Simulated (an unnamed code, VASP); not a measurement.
# In2GaSbAs2 in two plane-wave programs, part 2 of 2

One calculation is typed for both programs; each brings its own data sets. How far apart do they land? The cell is generated by rule, not measured, and may not be a known phase. The cell is taken from a series of runs on this material, whose earlier steps may have relaxed, scaled, displaced or heated it; both programs get it as it stands.

VASP 6.6.1 and the unnamed code.

So far: Set-up; the unnamed code: relaxation of cell and atoms, PBEsol.

**3. VASP: relaxation of cell and atoms, PBEsol**

Level of this step: PBEsol; plane waves and PAW (As, Ga_d, In_d, Sb); invented cell (VASP).

The same cell, functional, mesh and smearing now go to VASP, with its own data sets.

Lines of VASP's logs that name or quote its potential files are left out.

File INCAR:

```
SYSTEM = In2GaSbAs2
PREC = Accurate
ENCUT = 500
EDIFF = 1E-07
NELM = 120
ISMEAR = 0
SIGMA = 0.01
LREAL = .FALSE.
ALGO = Normal
GGA = PS
NBANDS = 33
LORBIT = 11
LWAVE = .FALSE.
LCHARG = .FALSE.
ISIF = 3
IBRION = 2
NSW = 80
EDIFFG = -0.005
LASPH = .TRUE.
GGA_COMPAT = .FALSE.
NELMIN = 4
KPAR = 2
```

File POSCAR:

```
In2GaSbAs2
1.0
    3.0518530000      3.0518530000      0.0000000000
   -3.0353140000      3.0353140000      0.0000000000
    3.0435830000      0.0082700000      9.1672590000
As Ga In Sb
2 1 2 1
Direct
    0.7463719526      0.7536280498      0.5072560948
    0.0796205823      0.4203794200      0.8407588353
    0.0072839657      0.9927160367      0.9854320686
    0.3289710698      0.6710289326      0.3420578605
    0.6628788387      0.3371211637      0.6742423226
    0.4248735636      0.0751264388      0.1502528728
```

File KPOINTS:

```
Automatic mesh
0
Gamma
8 8 8
0 0 0
```

PAW data sets: As, Ga_d, In_d and Sb (PBE family, release 64).

The run is started by

```
mpirun -np 2 vasp_std
```

Numbers of over 12 decimals in the logs are rounded to 6 here.

The log of the run:

```text
[banner, memory and clock lines left out]
running    2 mpi-ranks, on    1 nodes
 distrk:  each k-point on    1 cores,    2 groups
 distr:  one band on    1 cores,    1 groups

 POSCAR found type information on POSCAR AsGaInSb
 POSCAR found :  4 types and       6 ions
|                                                                             |
|               ----> ADVICE to this user running VASP <----                  |
|                                                                             |
|     You enforced a specific xc type in the INCAR file but a different       |
|     [... a line on the potential file left out ...]
|     I HOPE YOU KNOW WHAT YOU ARE DOING!                                     |
|                                                                             |

 LDA part: xc-table for (Slater+PW92), standard interpolation
 POSCAR, INCAR and KPOINTS ok, starting setup
 FFT: planning ... GRIDC
 FFT: planning ... GRID_SOFT
 FFT: planning ... GRID
 WAVECAR not read
 entering main loop
       N       E                     dE             d eps       ncg     rms          rms(c)
DAV:   1     0.451977573347E+03    0.45198E+03   -0.24062E+04  6278   0.187E+03
DAV:   2     0.315055733969E+02   -0.42047E+03   -0.41323E+03  6495   0.455E+02
DAV:   3    -0.230746874400E+02   -0.54580E+02   -0.53571E+02  7622   0.170E+02
DAV:   4    -0.255813855111E+02   -0.25067E+01   -0.24975E+01  7412   0.377E+01
DAV:   5    -0.256800563983E+02   -0.98671E-01   -0.98625E-01  9018   0.758E+00    0.709E+00
DAV:   6    -0.251080760934E+02    0.57198E+00   -0.11352E+00  8465   0.130E+01    0.387E+00
DAV:   7    -0.250370546710E+02    0.71021E-01   -0.55939E-01  9845   0.461E+00    0.957E-01
DAV:   8    -0.250300254360E+02    0.70292E-02   -0.72703E-02  8635   0.276E+00    0.526E-01
DAV:   9    -0.250303681018E+02   -0.34267E-03   -0.60736E-03  8542   0.644E-01    0.300E-01
DAV:  10    -0.250306505906E+02   -0.28249E-03   -0.10605E-03  9566   0.239E-01    0.116E-01
DAV:  11    -0.250307668387E+02   -0.11625E-03   -0.20462E-04  7165   0.841E-02    0.155E-02
DAV:  12    -0.250307672683E+02   -0.42964E-06   -0.19941E-05 10368   0.386E-02    0.208E-02
DAV:  13    -0.250307697836E+02   -0.25152E-05   -0.78381E-06  7175   0.176E-02    0.747E-03
DAV:  14    -0.250307704178E+02   -0.63427E-06   -0.11559E-06  9315   0.968E-03    0.346E-03
DAV:  15    -0.250307704577E+02   -0.39855E-07   -0.20382E-07  5456   0.387E-03
   1 F= -.25030770E+02 E0= -.25030770E+02  d E =-.250308E+02
 curvature:   0.00 expect dE= 0.000E+00 dE for cont linesearch  0.000E+00
 trial: gam= 0.00000 g(F)=  0.470E-05 g(S)=  0.201E-03 ort = 0.000E+00 (trialstep = 0.100E+01)
 search vector abs. value=  0.205E-03
 bond charge predicted
       N       E                     dE             d eps       ncg     rms          rms(c)
DAV:   1    -0.250330865877E+02   -0.23162E-02   -0.52764E-02  8573   0.317E+00    0.290E-01
DAV:   2    -0.250312332781E+02    0.18533E-02   -0.46653E-03  8704   0.106E+00    0.115E-01
DAV:   3    -0.250308609918E+02    0.37229E-03   -0.10428E-03  8831   0.446E-01    0.504E-02
DAV:   4    -0.250308540155E+02    0.69762E-05   -0.58452E-05  6620   0.610E-02    0.410E-02
DAV:   5    -0.250308345278E+02    0.19488E-04   -0.92946E-06  8736   0.225E-02    0.191E-02
DAV:   6    -0.250308288194E+02    0.57084E-05   -0.29773E-06  8118   0.149E-02    0.700E-03
DAV:   7    -0.250308285837E+02    0.23567E-06   -0.22421E-07  6098   0.441E-03    0.376E-03
DAV:   8    -0.250308285520E+02    0.31683E-07   -0.88495E-08  4220   0.341E-03
   2 F= -.25030829E+02 E0= -.25030829E+02  d E =-.580943E-04
 trial-energy change:   -0.000058  1 .order   -0.000062   -0.000205    0.000082
 step:   0.6988(harm=  0.7141)  dis= 0.00025  next Energy=   -25.030841 (dE=-0.706E-04)
 bond charge predicted
       N       E                     dE             d eps       ncg     rms          rms(c)
DAV:   1    -0.250310434576E+02   -0.21487E-03   -0.47731E-03  8585   0.948E-01    0.878E-02
DAV:   2    -0.250308728238E+02    0.17063E-03   -0.42617E-04  8699   0.323E-01    0.347E-02
DAV:   3    -0.250308405737E+02    0.32250E-04   -0.93799E-05  8832   0.133E-01    0.154E-02
DAV:   4    -0.250308405109E+02    0.62843E-07   -0.52832E-06  6532   0.183E-02    0.125E-02
DAV:   5    -0.250308401046E+02    0.40627E-06   -0.82313E-07  7349   0.669E-03    0.576E-03
DAV:   6    -0.250308404965E+02   -0.39188E-06   -0.28146E-07  5186   0.486E-03    0.208E-03
DAV:   7    -0.250308405474E+02   -0.50858E-07   -0.34301E-08  3440   0.196E-03
   3 F= -.25030841E+02 E0= -.25030841E+02  d E =-.700897E-04
 curvature:  -0.36 expect dE=-0.872E-06 dE for cont linesearch -0.145E-06
 trial: gam=-0.03254 g(F)=  0.208E-05 g(S)=  0.367E-06 ort = 0.913E-05 (trialstep = 0.940E+00)
 search vector abs. value=  0.207E-05
 reached required accuracy - stopping structural energy minimisation
```

Parts of OUTCAR (step 3):

```text
ion  position               nearest neighbor table
   1  0.746  0.754  0.507-   5 2.64   5 2.64   4 2.64   4 2.64
   2  0.080  0.420  0.841-   3 2.52   3 2.52   5 2.64   5 2.64
   3  0.007  0.993  0.985-   2 2.52   2 2.52   6 2.63   6 2.63
   4  0.329  0.671  0.342-   1 2.64   1 2.64   6 2.77   6 2.77
   5  0.663  0.337  0.674-   1 2.64   1 2.64   2 2.64   2 2.64
   6  0.425  0.075  0.150-   3 2.63   3 2.63   4 2.77   4 2.77

  LATTYP: Found a body centered orthorhombic cell.
 ALAT       =     4.2925822249
 B/A-ratio  =     1.0054488597
 C/A-ratio  =     4.2712095050

 Subroutine GETGRP returns: Found  4 space group operations
 (whereof  4 operations were pure point group operations)

The static configuration has the point symmetry C_2v.

 Found     95 irreducible k-points:

   k-points           NKPTS =     95   k-points in BZ     NKDIM =     95   number of bands    NBANDS=     33

   dimension x,y,z NGX =    32 NGY =   32 NGZ =   70
   dimension x,y,z NGXF=    64 NGYF=   64 NGZF=  140

   ENCUT  =  500.0 eV  36.75 Ry    6.06 a.u.   7.87  7.83 17.61*2*pi/ulx,y,z

   NELECT =      54.0000    total number of electrons

 k-points in reciprocal lattice and weights: Automatic mesh
   0.00000000  0.00000000  0.00000000       0.002
   0.12500000  0.00000000  0.00000000       0.008
   0.25000000  0.00000000  0.00000000       0.008
   0.37500000  0.00000000  0.00000000       0.008
   0.50000000  0.00000000  0.00000000       0.004
   0.00000000  0.12500000  0.00000000       0.008
   0.12500000  0.12500000  0.00000000       0.008
   0.25000000  0.12500000  0.00000000       0.016
   0.37500000  0.12500000  0.00000000       0.016
[...]
0.00000000  0.25000000  0.37500000       0.004
   0.00000000  0.00000000  0.50000000       0.002

 average (electrostatic) potential at core
       1 -49.6678       2 -49.7492       3 -65.7722       4 -96.5228       5 -96.5387
       6 -87.4533

 E-fermi :   4.5158

 k-point     1 :       0.0000    0.0000    0.0000
  band No.  band energies     occupation
    ...
     23       2.4883      2.00000
     24       2.6565      2.00000
     25       3.9530      2.00000
     26       4.3193      2.00000
     27       4.3734      2.00000
     28       4.5443      0.00006
     29       5.7842      0.00000
     30       5.8715      0.00000
     31       6.4714      0.00000
     32       7.0432      0.00000
    ...

 k-point     2 :       0.1250    0.0000    0.0000
  band No.  band energies     occupation
    ...
     23       2.2020      2.00000
     24       2.7493      2.00000
     25       2.7581      2.00000
     26       4.0157      2.00000
     27       4.4851      1.99999
     28       5.1133      0.00000
     29       6.0937      0.00000
     30       6.4234      0.00000
     31       7.1307      0.00000
     32       7.2852      0.00000
    ...

 k-point     3 :       0.2500    0.0000    0.0000
  band No.  band energies     occupation
    ...
     23       2.2642      2.00000
     24       2.3228      2.00000
     25       2.9780      2.00000
     26       3.3050      2.00000
     27       4.3277      2.00000
     28       5.4412      0.00000
     29       6.2433      0.00000
     30       6.9591      0.00000
     31       7.8656      0.00000
     32       8.1742      0.00000
    ...

  Total        0.0039303      0.0039303      0.0011723     -0.0025836      0.0000000     -0.0000000
  in kB        0.0370198      0.0370198      0.0110417     -0.0243356      0.0000000     -0.0000000
  external PRESSURE =       0.0283605 kB  Pullay stress =       0.0000000 kB

  energy-cutoff  :      500.00
  volume of cell :      170.10
      direct lattice vectors                 reciprocal lattice vectors
     3.053555244  3.053555244  0.000000000     0.163743558  0.163743558 -0.054514591
    -3.036754869  3.036754869  0.000000000    -0.164649444  0.164649444  0.054514573
     3.045154556  0.008400688  9.171856330     0.000000000 -0.000000000  0.109029183

 POSITION                                       TOTAL-FORCE (eV/Angst)
 -----------------------------------------------------------------------------------
      1.53518      4.57193      4.65250         0.000000     -0.000000     -0.000621
      1.52678      1.52678      7.71128         0.000000     -0.000000     -0.002363
      0.00840      3.04516      9.03821        -0.000000      0.000000      0.001584
      0.00840      3.04516      3.13710         0.000000     -0.000000     -0.003483
      3.05355      3.05356      6.18405        -0.000000      0.000000      0.000137
      1.52678      1.52678      1.37835        -0.000000      0.000000      0.004745
 -----------------------------------------------------------------------------------
    total drift:                               -0.000074     -0.000020      0.000953

  FREE ENERGIE OF THE ION-ELECTRON SYSTEM (eV)
  ---------------------------------------------------
  free  energy   TOTEN  =       -25.0308405474 eV

  energy  without entropy=      -25.0308405405  energy(sigma->0) =      -25.03084054

 reached required accuracy - stopping structural energy minimisation

 total charge
# of ion       s       p       d       tot
------------------------------------------
    1        1.225   1.542   0.022   2.789
    2        1.226   1.527   0.024   2.777
    3        0.898   0.734   9.974  11.606
    4        0.861   0.737   9.876  11.474
    5        0.852   0.718   9.885  11.454
    6        1.133   1.358   0.024   2.515
--------------------------------------------------
tot          6.195   6.615  29.804  42.615

[... 3 further parts left out ...]
```

The PAW data sets were made with PBE, which is usual practice but a small mismatch for other functionals. The run keeps the 4 symmetry operations of its start, so it cannot find a distortion of lower symmetry.

**4. Differences**

Known differences besides the potentials themselves: the data sets hold 84 valence electrons in the unnamed code (on its default PAW (the set named soft_2) files) and 54 in VASP; the cutoff is 420 eV in the unnamed code and 500 eV in VASP; the unnamed code makes its cores anew for this functional, VASP keeps those of its PBE data sets; the unnamed code adds a Pulay correction to the stress that steers its cell, VASP none. Total energies have different zeros and are not compared.

The two programs side by side:

| quantity | unnamed code | VASP | difference |
| --- | --- | --- | --- |
| volume (Å³) | 169.84 | 170.10 | -0.15 % |
| edge a after relaxation, in the typed setting (Å) | 4.316 | 4.318 | -0.06 % |
| edge b after relaxation, in the typed setting (Å) | 4.293 | 4.295 | -0.05 % |
| edge c after relaxation, in the typed setting (Å) | 9.659 | 9.664 | -0.05 % |

**5. Summary of results**

```
difference in volume (relaxation of cell and atoms, PBEsol) : -0.15 %
```

The difference in volume is -0.15 % (relaxation of cell and atoms, PBEsol), within the 1.2 % picked in this series as the mark of a large difference, as far as the stopping tolerances let one tell. The data sets hold unlike numbers of valence electrons (84 in the unnamed code and 54 in VASP), so part of the differences may come from the potentials. How closely two codes agree says nothing of how well the functional describes the real material.

[Lines on the potential files, build, host, timing and source positions are cut from VASP's logs without a mark.]

[Logs are printed without paths, hosts, clocks, repeated set-up lines and the standing remarks that a program may print on its own settings, such as how far it seeks lower states.]

[Hosts, paths, dates, database ids (printed as entryN), source tags and the programs' standing remarks are cut or masked in the printed files.]

[VASP runs that did not converge can be left out without a line of their own.]
